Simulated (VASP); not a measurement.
A 71-atom supercell of ZnO (wurtzite) holds Zn vacancy in charge state +2. It is relaxed twice at fixed cell: once without spin polarisation (0 μB), and once with the total moment held at 2 μB. Other spin states, such as 4 μB or opposed local moments, were not tried. Method: PBE GGA, VASP's PBE PAW potentials (set 64) (plane waves; VASP). Numerical set-up: PREC = Normal, LREAL = Auto, ISYM = 0, NELECT = 634.0, EDIFF = 1E-5, 400 eV cut-off, 1×1×1 Γ-centred mesh, Gaussian smearing of 0.050 eV, potentials Zn O.

The cell is charged, with a uniform compensating background. The supercell is sampled at Γ alone, which is coarse: total energies, pressure and levels can be off, energies of defects by several tenths of an eV.

Question: Which of these two states lies lower, and by how much?

Answer: The state with 2 μB lies lower, by 0.03 eV. That is within the error of the method and of the Γ-only sampling, so it doesn't settle the ground state.

The cell is a supercell with a defect, built from ZnO (wurtzite).
